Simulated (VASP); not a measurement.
## Adsorption sites of NO on Au(111)

Where does NO sit on Au(111), and how strongly does it bind?

Method: RPBE; plane waves and PAW (Au), in the first sound run; inputs show where later runs differ, in VASP 6.6.1.

### Step 1. The structure

It takes space group Fm-3m (No. 225, cubic). The conventional cell has a = 4.080 Å, b = 4.080 Å, c = 4.080 Å, α = 90.00°, β = 90.00°, γ = 90.00°. Nearest to Au lie 12 Au at 2.88 Å.

### Step 2. The bulk reference, job relaxation, k-mesh 16×16×16

The bulk crystal is relaxed first, so that the slabs are cut at this functional's lattice.

File INCAR:

```
SYSTEM = Au
PREC = Accurate
ENCUT = 570
EDIFF = 1E-06
NELM = 120
ISMEAR = 1
SIGMA = 0.15
LREAL = .FALSE.
ALGO = Normal
GGA = RP
NBANDS = 11
LASPH = .TRUE.
LORBIT = 11
LWAVE = .FALSE.
LCHARG = .FALSE.
KPAR = 4
IBRION = 2
NSW = 30
ISIF = 3
EDIFFG = -0.01
POTIM = 0.4
```

File POSCAR:

```
Au
1.0
    0.0000000000      2.0400000000      2.0400000000
    2.0400000000      0.0000000000      2.0400000000
    2.0400000000      2.0400000000      0.0000000000
Au
1
Direct
    0.0000000000      0.0000000000      0.0000000000
```

File KPOINTS:

```
Automatic mesh
0
Gamma
16 16 16
0 0 0
```

Potentials, in the order of the species: Au (PBE family, release 64).

Run with:

```sh
$ mpirun -np 4 vasp_std
```

Output:

```text
[banner, memory and clock lines left out]
running    4 mpi-ranks, on    1 nodes
 distrk:  each k-point on    1 cores,    4 groups
 distr:  one band on    1 cores,    1 groups

 POSCAR found type information on POSCAR Au
 POSCAR found :  1 types and       1 ions
|                                                                             |
|               ----> ADVICE to this user running VASP <----                  |
|                                                                             |
|     You enforced a specific xc type in the INCAR file but a different       |
|     [... a line on the potential file left out ...]
|     I HOPE YOU KNOW WHAT YOU ARE DOING!                                     |
|                                                                             |

 LDA part: xc-table for (Slater+PW92), standard interpolation
 POSCAR, INCAR and KPOINTS ok, starting setup
 FFT: planning ... GRIDC
 FFT: planning ... GRID_SOFT
 FFT: planning ... GRID
 WAVECAR not read
 entering main loop
       N       E                     dE             d eps       ncg     rms          rms(c)
DAV:   1     0.525968897864E+02    0.52597E+02   -0.59817E+03  3294   0.959E+02
DAV:   2    -0.215202464380E+01   -0.54749E+02   -0.51646E+02  3571   0.202E+02
DAV:   3    -0.279790048949E+01   -0.64588E+00   -0.64546E+00  3656   0.220E+01
DAV:   4    -0.279997304271E+01   -0.20726E-02   -0.20725E-02  3610   0.142E+00
DAV:   5    -0.279998836692E+01   -0.15324E-04   -0.15324E-04  3667   0.120E-01    0.945E+00
DAV:   6    -0.259884952692E+01    0.20114E+00   -0.54873E-01  3403   0.645E+00    0.605E+00
DAV:   7    -0.258164488349E+01    0.17205E-01   -0.71202E-02  3607   0.234E+00    0.267E+00
DAV:   8    -0.257996058334E+01    0.16843E-02   -0.23940E-03  3427   0.421E-01    0.233E-01
DAV:   9    -0.257994857075E+01    0.12013E-04   -0.12411E-05  3654   0.340E-02    0.166E-02
DAV:  10    -0.257995732411E+01   -0.87534E-05   -0.52500E-06  3487   0.257E-02    0.163E-03
DAV:  11    -0.257995726154E+01    0.62565E-07   -0.71118E-08  1892   0.222E-03
   1 F= -.25799573E+01 E0= -.25799671E+01  d E =-.257996E+01
 curvature:   0.00 expect dE= 0.000E+00 dE for cont linesearch  0.000E+00
 trial: gam= 0.00000 g(F)=  0.997E-64 g(S)=  0.227E+00 ort = 0.000E+00 (trialstep = 0.100E+01)
 search vector abs. value=  0.227E+00
 bond charge predicted
       N       E                     dE             d eps       ncg     rms          rms(c)
DAV:   1    -0.565221753082E+01   -0.30723E+01   -0.58181E+01  3313   0.748E+01    0.144E+01
DAV:   2    -0.277163498459E+01    0.28806E+01   -0.76714E+00  3277   0.238E+01    0.641E+00
DAV:   3    -0.260550971435E+01    0.16613E+00   -0.63582E-01  3475   0.654E+00    0.520E+00
DAV:   4    -0.260145351454E+01    0.40562E-02   -0.14209E-02  3334   0.953E-01    0.135E+00
DAV:   5    -0.260106095061E+01    0.39256E-03   -0.53356E-03  3592   0.442E-01    0.243E-02
DAV:   6    -0.260112524116E+01   -0.64291E-04   -0.67743E-05  3510   0.753E-02    0.110E-02
DAV:   7    -0.260113221020E+01   -0.69690E-05   -0.48380E-06  3472   0.201E-02    0.660E-03
DAV:   8    -0.260113231875E+01   -0.10855E-06   -0.65069E-08  1799   0.203E-03
   2 F= -.26011323E+01 E0= -.26012671E+01  d E =-.211751E-01
 trial-energy change:   -0.021175  1 .order   -0.042520   -0.227340    0.142299
 step:   0.5287(harm=  0.6150)  dis= 0.00000  next Energy=    -2.636900 (dE=-0.569E-01)
 bond charge predicted
       N       E                     dE             d eps       ncg     rms          rms(c)
DAV:   1    -0.335854148223E+01   -0.75741E+00   -0.12878E+01  3322   0.341E+01    0.507E+00
DAV:   2    -0.265728772724E+01    0.70125E+00   -0.22744E+00  3298   0.122E+01    0.138E+00
DAV:   3    -0.263458997000E+01    0.22698E-01   -0.10465E-01  3559   0.252E+00    0.113E+00
DAV:   4    -0.263552827750E+01   -0.93831E-03   -0.63385E-03  3319   0.594E-01    0.217E-01
DAV:   5    -0.263541892611E+01    0.10935E-03   -0.12073E-04  3460   0.913E-02    0.341E-02
DAV:   6    -0.263543183925E+01   -0.12913E-04   -0.39568E-06  3481   0.193E-02    0.195E-03
DAV:   7    -0.263543208533E+01   -0.24608E-06   -0.18052E-07  1943   0.436E-03
   3 F= -.26354321E+01 E0= -.26355536E+01  d E =-.554748E-01
 curvature:  -0.29 expect dE=-0.292E-05 dE for cont linesearch -0.292E-05
 trial: gam= 0.00000 g(F)=  0.207E-63 g(S)=  0.100E-04 ort =-0.151E-02 (trialstep = 0.906E+00)
 search vector abs. value=  0.100E-04
 reached required accuracy - stopping structural energy minimisation
```

Elapsed: 7 s, on 4 MPI ranks of Intel Xeon 6975P-C (Granite Rapids), shared host; peak memory 0.62 GiB; 26 s of CPU time.

Lines that name or quote the potential files are left out of all logs, and their timing lines are given in words.

From OUTCAR (step 2):

```text
ion  position               nearest neighbor table
   1  0.000  0.000  0.000-

  LATTYP: Found a face centered cubic cell.
 ALAT       =     4.0800000000

 Subroutine GETGRP returns: Found 48 space group operations
 (whereof 48 operations were pure point group operations)

The static configuration has the point symmetry O_h .

 Found    145 irreducible k-points:

   k-points           NKPTS =    145   k-points in BZ     NKDIM =    145   number of bands    NBANDS=     11

   dimension x,y,z NGX =    24 NGY =   24 NGZ =   24
   dimension x,y,z NGXF=    48 NGYF=   48 NGZF=   48

   ENCUT  =  570.0 eV  41.89 Ry    6.47 a.u.   5.62  5.62  5.62*2*pi/ulx,y,z

   NELECT =      11.0000    total number of electrons

 k-points in reciprocal lattice and weights: Automatic mesh
   0.00000000  0.00000000  0.00000000       0.000
   0.06250000  0.00000000  0.00000000       0.002
   0.12500000  0.00000000  0.00000000       0.002
   0.18750000  0.00000000  0.00000000       0.002
   0.25000000  0.00000000  0.00000000       0.002
   0.31250000  0.00000000  0.00000000       0.002
   0.37500000  0.00000000  0.00000000       0.002
   0.43750000  0.00000000  0.00000000       0.002
   0.50000000  0.00000000  0.00000000       0.001
[...]
-0.31250000  0.50000000  0.18750000       0.003
  -0.25000000  0.50000000  0.25000000       0.001

 average (electrostatic) potential at core
       1 -65.1123

 E-fermi :   8.2249

 k-point     1 :       0.0000    0.0000    0.0000
  band No.  band energies     occupation
    ...
      2       4.0053      2.00000
      3       4.0053      2.00000
      4       4.0053      2.00000
      5       5.3093      2.00000
      6       5.3093      2.00000
      7      22.8823      0.00000
      8      26.4466      0.00000
      9      26.4466      0.00000
     10      26.4466      0.00000
     11      31.0742      0.00000

 k-point     2 :       0.0625    0.0000    0.0000
  band No.  band energies     occupation
    ...
      2       3.9680      2.00000
      3       4.0465      2.00000
      4       4.0465      2.00000
      5       5.2917      2.00000
      6       5.2917      2.00000
      7      23.0104      0.00000
      8      25.5621      0.00000
      9      26.5762      0.00000
     10      26.5762      0.00000
     11      31.6828      0.00000

 k-point     3 :       0.1250    0.0000    0.0000
  band No.  band energies     occupation
    ...
      2       3.8792      2.00000
      3       4.1492      2.00000
      4       4.1492      2.00000
      5       5.2621      2.00000
      6       5.2621      2.00000
      7      23.0792      0.00000
      8      24.0018      0.00000
      9      26.9238      0.00000
     10      26.9238      0.00000
     11      30.7777      0.00000

  Total       -0.0092927     -0.0092927     -0.0092927      0.0000000      0.0000000      0.0000000
  in kB       -0.8057541     -0.8057541     -0.8057541      0.0000000      0.0000000      0.0000000
  external PRESSURE =      -0.8057541 kB  Pullay stress =       0.0000000 kB

  energy-cutoff  :      570.00
  volume of cell :       18.48
      direct lattice vectors                 reciprocal lattice vectors
    -0.000000000  2.098327832  2.098327832    -0.238284977  0.238284977  0.238284977
     2.098327832  0.000000000  2.098327832     0.238284977 -0.238284977  0.238284977
     2.098327832  2.098327832 -0.000000000     0.238284977  0.238284977 -0.238284977

 POSITION                                       TOTAL-FORCE (eV/Angst)
 -----------------------------------------------------------------------------------
      0.00000      0.00000      0.00000        -0.000000      0.000000      0.000000
 -----------------------------------------------------------------------------------
    total drift:                                0.000000      0.000000     -0.000000

  FREE ENERGIE OF THE ION-ELECTRON SYSTEM (eV)
  ---------------------------------------------------
  free  energy   TOTEN  =        -2.6354320853 eV

  energy  without entropy=       -2.6357967226  energy(sigma->0) =       -2.63555363

 reached required accuracy - stopping structural energy minimisation

 total charge
# of ion       s       p       d       tot
------------------------------------------
    1        0.514   0.295   8.767   9.576

[... 3 further parts left out ...]
```

This run has no spin polarisation. Its electron count is odd, so without a moment it is a metal by construction. The PAW data sets were made with PBE, which is usual practice but a small mismatch for other functionals. After so large a change of volume the plane waves of the start cell no longer fit, so the final stress carries a basis-set error. The run keeps the 48 symmetry operations of its start, so it cannot find a distortion of lower symmetry.

Relaxation path:

```csv
step,energy less that of the first step (eV),largest force (eV/Å),pressure (GPa),volume (Å³)
1,0.0000,0.0000,13.22,16.98
2,-0.0212,0.0000,-7.07,19.89
3,-0.0555,0.0000,-0.08,18.48
```

```csv
"conventional cell, symmetrised",before,after,change
a (Å),4.080,4.197,+2.9 %
b (Å),4.080,4.197,+2.9 %
c (Å),4.080,4.197,+2.9 %
volume (Å³/atom),16.98,18.48,+8.8 %
```

The relaxed structure:

```xyz
1
Lattice="0.0000 2.0983 2.0983 2.0983 0.0000 2.0983 2.0983 2.0983 0.0000" Properties=species:S:1:pos:R:3 pbc="T T T"
Au    0.0000    0.0000    0.0000
```

This step gave:

```yaml
electronic_cycles: 26
electrons: 11
free_energy_toten: -2.635 eV
energy_at_zero_smearing: -2.636 eV
fermi_energy: 8.225 eV
metallic: yes
```

The run ended after 3 ionic steps, 0.055 eV below its first step, once forces and stress met EDIFFG = -0.01.

Energy at zero smearing: -2.63555 eV.

### Step 3. The bulk reference, job self-consistent run, k-mesh 19×19×19

File INCAR:

```
SYSTEM = Au
PREC = Normal
ENCUT = 440
EDIFF = 1E-06
NELM = 120
ISMEAR = 1
SIGMA = 0.15
LREAL = .FALSE.
ALGO = Fast
GGA = RP
NBANDS = 11
LASPH = .TRUE.
LORBIT = 11
LWAVE = .FALSE.
LCHARG = .FALSE.
KPAR = 4
```

File POSCAR:

```
Au
1.0
    0.0000000000      2.0983278318      2.0983278318
    2.0983278318      0.0000000000      2.0983278318
    2.0983278318      2.0983278318      0.0000000000
Au
1
Direct
    0.0000000000      0.0000000000      0.0000000000
```

File KPOINTS:

```
Automatic mesh
0
Gamma
19 19 19
0 0 0
```

Run with:

```sh
$ mpirun -np 4 vasp_std
```

Output:

```text
[banner, memory and clock lines left out]
running    4 mpi-ranks, on    1 nodes
[...]
[... a notice as in an earlier step ...]

 LDA part: xc-table for (Slater+PW92), standard interpolation
 POSCAR, INCAR and KPOINTS ok, starting setup
[...]
entering main loop
       N       E                     dE             d eps       ncg     rms          rms(c)
DAV:   1     0.385281144641E+02    0.38528E+02   -0.50600E+03  5432   0.758E+02
DAV:   2    -0.240678777155E+01   -0.40935E+02   -0.38391E+02  5497   0.169E+02
DAV:   3    -0.284471976634E+01   -0.43793E+00   -0.43725E+00  5563   0.168E+01
DAV:   4    -0.284626197146E+01   -0.15422E-02   -0.15422E-02  5398   0.116E+00
[...]
RMM:  10    -0.263429888935E+01   -0.81758E-05   -0.52769E-05  5248   0.578E-02    0.315E-02
RMM:  11    -0.263430026298E+01   -0.13736E-05   -0.11787E-05  4781   0.238E-02    0.925E-03
RMM:  12    -0.263430047417E+01   -0.21118E-06   -0.80798E-07  4052   0.644E-03
   1 F= -.26343005E+01 E0= -.26340596E+01  d E =-.722631E-03
```

Wall time 2.4 s (4 MPI ranks); peak memory 0.52 GiB.

From OUTCAR (step 3):

```text
  Total        0.0196423      0.0196423      0.0196423      0.0000000     -0.0000000      0.0000000
  in kB        1.7031484      1.7031484      1.7031484      0.0000000     -0.0000000      0.0000000
  external PRESSURE =       1.7031484 kB  Pullay stress =       0.0000000 kB

 POSITION                                       TOTAL-FORCE (eV/Angst)
 -----------------------------------------------------------------------------------
      0.00000      0.00000      0.00000        -0.000000      0.000000     -0.000000
 -----------------------------------------------------------------------------------
    total drift:                                0.000000     -0.000000     -0.000000

  FREE ENERGIE OF THE ION-ELECTRON SYSTEM (eV)
  ---------------------------------------------------
  free  energy   TOTEN  =        -2.6343004742 eV

  energy  without entropy=       -2.6335778429  energy(sigma->0) =       -2.63405960

[... 3 further parts left out ...]
[key lines of the parts left out:]
E-fermi :   8.3701
```

This step gave:

```yaml
electronic_cycles: 12
free_energy_toten: -2.634 eV
energy_at_zero_smearing: -2.634 eV
fermi_energy: 8.370 eV
```

Energy at zero smearing: -2.63406 eV.

The run ends at a pressure of 0.17 GPa.

[end of part 1 of 7]

[Lines on the potential files, build, host, timing and source positions are cut from VASP's logs without a mark.]

[Logs are printed without paths, hosts, clocks, repeated set-up lines and the standing remarks that a program may print on its own settings, such as how far it seeks lower states.]

[Hosts, paths, dates, database ids (printed as entryN), source tags and the programs' standing remarks are cut or masked in the printed files.]

[Runs that stopped without an error message from VASP are left out.]

[In band tables of VASP the shares of atoms and orbitals are scaled to a sum of 1 inside the atoms' spheres.]
